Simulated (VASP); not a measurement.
Data:

```yaml
crystal:
  lattice:
    - [0.00000, 3.64860, 3.64860]
    - [3.64860, 0.00000, 3.64860]
    - [3.64860, 3.64860, 0.00000]
  atoms:
    - { symbol: Rb, position: [0.00000, 0.00000, 0.00000] }
    - { symbol: I, position: [0.50000, 0.50000, 0.50000] }
```

Calculation: PBEsol GGA, VASP's PBE PAW potentials (set 64) (plane waves; VASP). Numerical set-up: 400 eV cut-off, 6×6×6 Γ-centred mesh, Gaussian smearing of 0.010 eV, potentials Rb_sv I.

Task: Give the electronic dielectric tensor ε∞ (DFPT, local fields included).

Result: 
```
2.87  0.00  0.00
0.00  2.87  0.00
0.00  0.00  2.87
```

Task: Give the Born effective charges.

Result: 
```csv
atom,Z*xx,Z*yy,Z*zz,mean
Rb1,1.16,1.16,1.16,1.16
I2,-1.16,-1.16,-1.16,-1.16
```

Task: And the static tensor with the ions free?

Result: 
```
5.31  0.00  0.00
0.00  5.31  0.00
0.00  0.00  5.31
```

Task: Which frequencies do the optical Γ-point modes have (no LO-TO splitting)?

Result: 74 (×3) cm⁻¹.

The compound is RbI in the rock salt structure. It was relaxed first.
